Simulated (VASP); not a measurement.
An input for Quantum ESPRESSO's pw.x (written as the equivalent of a VASP run, and not itself run):

```
&CONTROL
  calculation = 'vc-relax'
  pseudo_dir = './pseudo'
  outdir = './out'
  tprnfor = .true.
  tstress = .true.
  nstep = 40
  forc_conv_thr = 0.00078
/
&SYSTEM
  ibrav = 0
  nat = 4
  ntyp = 2
  ecutwfc = 96
  occupations = 'smearing'
  smearing = 'methfessel-paxton'
  degauss = 0.00735
  input_dft = 'pbe'
  nspin = 2
  starting_magnetization(1) = 0.29
  starting_magnetization(2) = -0.01
/
&ELECTRONS
  conv_thr = 7.3e-08
  electron_maxstep = 100
/
&IONS
/
&CELL
  press = 50
/
ATOMIC_SPECIES
  Mn 54.938 Mn.upf
  As 74.922 As.upf
CELL_PARAMETERS angstrom
     1.8231376   -3.1577665    0.0000000
     1.8231376    3.1577665    0.0000000
     0.0000000    0.0000000    5.4965677
ATOMIC_POSITIONS crystal
  Mn   0.0000000  0.0000000  0.5000000
  Mn   0.0000000  0.0000000  0.0000000
  As   0.3333330  0.6666670  0.2500000
  As   0.6666670  0.3333330  0.7500000
K_POINTS automatic
  10 10 6 0 0 0
```

Write the VASP files for the same calculation (PBE).

One answer among several that fit: 
### KPOINTS
```
Automatic mesh
0
Gamma
10 10 6
0 0 0
```

**POSCAR**
```
MnAs
1
    1.8231376028    -3.1577664851     0.0000000000
    1.8231376028     3.1577664851     0.0000000000
    0.0000000000     0.0000000000     5.4965676819
Mn As
2 2
Direct
  0.0000000000   0.0000000000   0.5000000000
  0.0000000000   0.0000000000   0.0000000000
  0.3333330000   0.6666670000   0.2500000000
  0.6666670000   0.3333330000   0.7500000000
```

INCAR:
```
# general
SYSTEM  = MnAs
PREC    = Accurate
ENCUT   = 500
LREAL   = .FALSE.
LASPH   = .TRUE.

# electronic loop
EDIFF   = 1E-6
NELM    = 100
ALGO    = Normal
LMAXMIX = 4

# smearing
ISMEAR  = 1
SIGMA   = 0.1

# functional
GGA     = PE

# spin
ISPIN   = 2
MAGMOM  = 2*2.9 2*-0.1

# ions
IBRION  = 2
NSW     = 40
ISIF    = 3
EDIFFG  = -0.02
PSTRESS = 50

# output
LWAVE   = .FALSE.
LCHARG  = .FALSE.
LORBIT  = 10
```

POTCAR, in this order: Mn_pv As (PBE.64 set). Program: vasp_std.

Limits of the translation: the potentials are each code's own (VASP's PAW set, PseudoDojo norm-conserving files in pw.x), so ENCUT and ecutwfc are chosen apart and not converted; conv_thr bounds pw.x's estimated SCF error, while EDIFF bounds the energy change between steps; starting_magnetization is a fraction of the valence charge and MAGMOM a moment in μB, so they match only roughly; forc_conv_thr acts on force components and is met together with etot_conv_thr.

The compound is MnAs in the NiAs type structure. This run relaxes it under an external pressure of 5 GPa. Symmetry was kept, so distortions that lower it aren't found.
